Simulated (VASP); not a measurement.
Computed with PBE GGA, VASP's PBE PAW potentials (set 64) (plane waves; VASP 6.6.1).

VASP input:

### KPOINTS
```
K-points
0
G
 9 9 7
0 0 0
```

**POSCAR**
```
BRh
1
    3.3770700000     0.0000000000     0.0000000000
   -1.6885350000     2.9246280000     0.0000000000
    0.0000000000     0.0000000000     4.0956800000
B Rh
2 2
Direct
  0.0000000000   0.0000000000   0.0000000000
  0.0000000000   0.0000000000   0.5000000000
  0.6666670000   0.3333330000   0.7500000000
  0.3333330000   0.6666670000   0.2500000000
```

### INCAR
```
ALGO  =  Normal
AMIX  =  0.05
BMIX  =  0.0001
EDIFF  =  1E-6
ENCUT  =  520
GGA  =  PE
IMIX  =  1
ISIF  =  2
ISMEAR  =  1
LASPH  =  .TRUE.
LCHARG  =  .FALSE.
LMAXMIX  =  4
LREAL  =  .FALSE.
LWAVE  =  .FALSE.
NELM  =  100
PREC  =  Accurate
SIGMA  =  0.1
SYSTEM  =  BRh
```

POTCAR, in this order: B Rh_pv (PBE.64 set). Program: vasp_std.

The resulting files:

### OSZICAR
```
       N       E                     dE             d eps       ncg     rms          rms(c)
DAV:   1     0.371698901579E+03    0.37170E+03   -0.22507E+04  2112   0.181E+03
DAV:   2    -0.197133991925E+02   -0.39141E+03   -0.38275E+03  2322   0.517E+02
DAV:   3    -0.320581668787E+02   -0.12345E+02   -0.12155E+02  2426   0.942E+01
DAV:   4    -0.322188261172E+02   -0.16066E+00   -0.16038E+00  2380   0.107E+01
DAV:   5    -0.322212133424E+02   -0.23872E-02   -0.23871E-02  2552   0.121E+00    0.246E+01
DAV:   6    -0.312234011273E+02    0.99781E+00   -0.46238E-01  2450   0.560E+00    0.209E+01
DAV:   7    -0.305959846097E+02    0.62742E+00   -0.32758E-01  2448   0.446E+00    0.182E+01
DAV:   8    -0.302033942327E+02    0.39259E+00   -0.18050E-01  2452   0.340E+00    0.161E+01
DAV:   9    -0.299552423673E+02    0.24815E+00   -0.10962E-01  2412   0.266E+00    0.144E+01
DAV:  10    -0.297974721748E+02    0.15777E+00   -0.67506E-02  2412   0.209E+00    0.130E+01
DAV:  11    -0.296965561609E+02    0.10092E+00   -0.41566E-02  2408   0.164E+00    0.119E+01
DAV:  12    -0.296315433684E+02    0.65013E-01   -0.25844E-02  2418   0.129E+00    0.109E+01
DAV:  13    -0.295892668275E+02    0.42277E-01   -0.15954E-02  2394   0.101E+00    0.101E+01
DAV:  14    -0.295614302104E+02    0.27837E-01   -0.99222E-03  2418   0.794E-01    0.941E+00
DAV:  15    -0.295428002926E+02    0.18630E-01   -0.61268E-03  2382   0.620E-01    0.879E+00
DAV:  16    -0.295300756417E+02    0.12725E-01   -0.38184E-03  2418   0.485E-01    0.823E+00
DAV:  17    -0.295211710032E+02    0.89046E-02   -0.23628E-03  2394   0.379E-01    0.773E+00
DAV:  18    -0.295147658521E+02    0.64052E-02   -0.14781E-03  2406   0.297E-01    0.727E+00
DAV:  19    -0.295100207935E+02    0.47451E-02   -0.92020E-04  2400   0.233E-01    0.685E+00
DAV:  20    -0.295063990182E+02    0.36218E-02   -0.58062E-04  2400   0.184E-01    0.647E+00
DAV:  21    -0.295035546039E+02    0.28444E-02   -0.36670E-04  2382   0.147E-01    0.611E+00
DAV:  22    -0.295012623033E+02    0.22923E-02   -0.23635E-04  2388   0.119E-01    0.578E+00
DAV:  23    -0.294993734597E+02    0.18888E-02   -0.15395E-04  2382   0.982E-02    0.547E+00
DAV:  24    -0.294977882876E+02    0.15852E-02   -0.10329E-04  2382   0.832E-02    0.518E+00
DAV:  25    -0.294964384573E+02    0.13498E-02   -0.71239E-05  2382   0.720E-02    0.491E+00
DAV:  26    -0.294952760086E+02    0.11624E-02   -0.50951E-05  2388   0.636E-02    0.465E+00
DAV:  27    -0.294942663511E+02    0.10097E-02   -0.37792E-05  2334   0.571E-02    0.441E+00
DAV:  28    -0.294933838077E+02    0.88254E-03   -0.29254E-05  2340   0.522E-02    0.418E+00
DAV:  29    -0.294926087503E+02    0.77506E-03   -0.23407E-05  2322   0.482E-02    0.397E+00
DAV:  30    -0.294919257435E+02    0.68301E-03   -0.19350E-05  2350   0.449E-02    0.376E+00
DAV:  31    -0.294913223470E+02    0.60340E-03   -0.16345E-05  2378   0.422E-02    0.357E+00
DAV:  32    -0.294907883008E+02    0.53405E-03   -0.14043E-05  2310   0.398E-02    0.339E+00
DAV:  33    -0.294903150072E+02    0.47329E-03   -0.12300E-05  2334   0.376E-02    0.322E+00
DAV:  34    -0.294898951499E+02    0.41986E-03   -0.10724E-05  2240   0.356E-02    0.305E+00
DAV:  35    -0.294895224255E+02    0.37272E-03   -0.95182E-06  2244   0.337E-02    0.290E+00
DAV:  36    -0.294891913739E+02    0.33105E-03   -0.83825E-06  2184   0.319E-02    0.275E+00
DAV:  37    -0.294888972197E+02    0.29415E-03   -0.74496E-06  2160   0.302E-02    0.261E+00
DAV:  38    -0.294886357740E+02    0.26145E-03   -0.66043E-06  2142   0.286E-02    0.248E+00
DAV:  39    -0.294884033507E+02    0.23242E-03   -0.58649E-06  2128   0.271E-02    0.235E+00
DAV:  40    -0.294881966960E+02    0.20665E-03   -0.52159E-06  2136   0.256E-02    0.224E+00
DAV:  41    -0.294880129296E+02    0.18377E-03   -0.46184E-06  2094   0.242E-02    0.212E+00
DAV:  42    -0.294878495034E+02    0.16343E-03   -0.41255E-06  2070   0.229E-02    0.202E+00
DAV:  43    -0.294877041491E+02    0.14535E-03   -0.35586E-06  1798   0.217E-02    0.191E+00
DAV:  44    -0.294875748612E+02    0.12929E-03   -0.34820E-06  1684   0.214E-02    0.182E+00
DAV:  45    -0.294874598695E+02    0.11499E-03   -0.30718E-06  1532   0.202E-02    0.173E+00
DAV:  46    -0.294873575963E+02    0.10227E-03   -0.28325E-06  1374   0.195E-02    0.164E+00
DAV:  47    -0.294872666496E+02    0.90947E-04   -0.24999E-06  1384   0.185E-02    0.156E+00
DAV:  48    -0.294871857802E+02    0.80869E-04   -0.21763E-06  1260   0.175E-02    0.148E+00
DAV:  49    -0.294871138732E+02    0.71907E-04   -0.18891E-06  1208   0.164E-02    0.140E+00
DAV:  50    -0.294870499403E+02    0.63933E-04   -0.16756E-06  1122   0.153E-02    0.133E+00
DAV:  51    -0.294869931056E+02    0.56835E-04   -0.14486E-06  1122   0.143E-02    0.127E+00
DAV:  52    -0.294869425810E+02    0.50525E-04   -0.12710E-06  1074   0.134E-02    0.120E+00
DAV:  53    -0.294868976717E+02    0.44909E-04   -0.11231E-06  1080   0.127E-02    0.114E+00
DAV:  54    -0.294868577586E+02    0.39913E-04   -0.10021E-06  1068   0.120E-02    0.108E+00
DAV:  55    -0.294868222902E+02    0.35468E-04   -0.89563E-07  1056   0.113E-02    0.103E+00
DAV:  56    -0.294867907801E+02    0.31510E-04   -0.80334E-07  1056   0.107E-02    0.977E-01
DAV:  57    -0.294867627905E+02    0.27990E-04   -0.71944E-07  1056   0.102E-02    0.928E-01
DAV:  58    -0.294867379329E+02    0.24858E-04   -0.64517E-07  1056   0.962E-03    0.881E-01
DAV:  59    -0.294867158644E+02    0.22069E-04   -0.57772E-07  1068   0.910E-03    0.837E-01
DAV:  60    -0.294866962779E+02    0.19586E-04   -0.51726E-07  1056   0.862E-03    0.795E-01
DAV:  61    -0.294866788977E+02    0.17380E-04   -0.46263E-07  1056   0.816E-03    0.755E-01
DAV:  62    -0.294866634810E+02    0.15417E-04   -0.41364E-07  1056   0.772E-03    0.717E-01
DAV:  63    -0.294866498115E+02    0.13669E-04   -0.36959E-07  1056   0.730E-03    0.681E-01
DAV:  64    -0.294866376948E+02    0.12117E-04   -0.32991E-07  1056   0.691E-03    0.646E-01
DAV:  65    -0.294866269592E+02    0.10736E-04   -0.29468E-07  1056   0.653E-03    0.614E-01
DAV:  66    -0.294866174533E+02    0.95059E-05   -0.26294E-07  1056   0.618E-03    0.583E-01
DAV:  67    -0.294866090397E+02    0.84135E-05   -0.23489E-07  1056   0.585E-03    0.554E-01
DAV:  68    -0.294866015966E+02    0.74431E-05   -0.20952E-07  1056   0.553E-03    0.526E-01
DAV:  69    -0.294865950158E+02    0.65808E-05   -0.18721E-07  1056   0.523E-03    0.499E-01
DAV:  70    -0.294865892025E+02    0.58134E-05   -0.16700E-07  1056   0.495E-03    0.474E-01
DAV:  71    -0.294865840696E+02    0.51329E-05   -0.14931E-07  1056   0.468E-03    0.450E-01
DAV:  72    -0.294865795390E+02    0.45305E-05   -0.13319E-07  1056   0.443E-03    0.427E-01
DAV:  73    -0.294865755477E+02    0.39914E-05   -0.11914E-07  1056   0.419E-03    0.406E-01
DAV:  74    -0.294865720310E+02    0.35166E-05   -0.10632E-07  1056   0.397E-03    0.385E-01
DAV:  75    -0.294865689376E+02    0.30934E-05   -0.95143E-08  1056   0.375E-03    0.366E-01
DAV:  76    -0.294865662180E+02    0.27196E-05   -0.84947E-08  1056   0.355E-03    0.348E-01
DAV:  77    -0.294865638324E+02    0.23857E-05   -0.76063E-08  1056   0.336E-03    0.330E-01
DAV:  78    -0.294865617378E+02    0.20946E-05   -0.67932E-08  1056   0.318E-03    0.313E-01
DAV:  79    -0.294865599057E+02    0.18320E-05   -0.60863E-08  1056   0.301E-03    0.298E-01
DAV:  80    -0.294865583054E+02    0.16003E-05   -0.54382E-08  1056   0.285E-03    0.283E-01
DAV:  81    -0.294865569076E+02    0.13978E-05   -0.48749E-08  1056   0.270E-03    0.268E-01
DAV:  82    -0.294865556900E+02    0.12177E-05   -0.43581E-08  1056   0.256E-03    0.255E-01
DAV:  83    -0.294865546321E+02    0.10578E-05   -0.39082E-08  1056   0.242E-03    0.242E-01
DAV:  84    -0.294865537151E+02    0.91706E-06   -0.34953E-08  1056   0.229E-03
   1 F= -.29486554E+02 E0= -.29486491E+02  d E =-.188453E-03
```

OUTCAR:
```
------------------------ aborting loop because EDIFF is reached ----------------------------------------
  FORCE on cell =-STRESS in cart. coord.  units (eV):
  Direction    XX          YY          ZZ          XY          YZ          ZX
  --------------------------------------------------------------------------------------
  Total        0.8750961      0.8750959      1.0621929      0.0000000      0.0000000      0.0000000
  in kB       34.6600858     34.6600760     42.0704617      0.0000000      0.0000000      0.0000000
  external PRESSURE =      37.1302078 kB  Pullay stress =       0.0000000 kB
  volume of cell :       40.45
      direct lattice vectors                 reciprocal lattice vectors
     3.377070000  0.000000000  0.000000000     0.296114679  0.170961914  0.000000000
    -1.688535000  2.924628000  0.000000000     0.000000000  0.341923828  0.000000000
     0.000000000  0.000000000  4.095680000     0.000000000  0.000000000  0.244159700
 POSITION                                       TOTAL-FORCE (eV/Angst)
 -----------------------------------------------------------------------------------
      0.00000      0.00000      0.00000        -0.000000      0.000000      0.000000
      0.00000      0.00000      2.04784        -0.000000      0.000000      0.000000
      1.68854      0.97488      3.07176         0.000000     -0.000000      0.000000
     -0.00000      1.94975      1.02392         0.000000      0.000000      0.000000
 -----------------------------------------------------------------------------------
    total drift:                               -0.000000      0.000000      0.000000
  FREE ENERGIE OF THE ION-ELECTRON SYSTEM (eV)
  ---------------------------------------------------
  free  energy   TOTEN  =       -29.4865537151 eV

  energy  without entropy=      -29.4863652620  energy(sigma->0) =      -29.48649090
```
(Selected blocks of OUTCAR.)

The structure comes from a computed database's BRh entry (P6_3/mmc); how it stands against other phases isn't given here. The cell was not relaxed at this level. The run is one of a series of settings (AMIX = 0.05, BMIX = 0.0001, IMIX = 1 against the base run), some of them coarse on purpose.
